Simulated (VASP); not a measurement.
```xyz
2
Lattice="3.9743 -2.1259 0.0000 3.9743 2.1259 0.0000 2.7957 0.0000 3.4710" Properties=species:S:1:pos:R:3 pbc="T T T"
Sb     2.5088     0.0000     0.8105
Sb     8.2830     0.0000     2.6605
```

Calculation: PBE GGA, VASP's PBE PAW potentials (set 64) (plane waves; VASP). Run with 400 eV cut-off, 9×9×10 Γ-centred mesh, first-order Methfessel-Paxton smearing of 0.10 eV, potentials Sb.

### Question
Which forces act on the atoms, in eV/Å?

### Answer

```json
[
 {"atom": "Sb1", "Fx": "0.614", "Fy": "0.000", "Fz": "0.231"},
 {"atom": "Sb2", "Fx": "-0.614", "Fy": "0.000", "Fz": "-0.231"}
]
```

### Question
Give the stress tensor in GPa (positive for a compressed cell).

### Answer

```
4.44  0.00  0.18
0.00  6.56  0.00
0.18  0.00  6.15
```
The pressure is its mean diagonal, 5.71 GPa.

The compound is Sb in the a7 structure. The cell was not relaxed at this level.
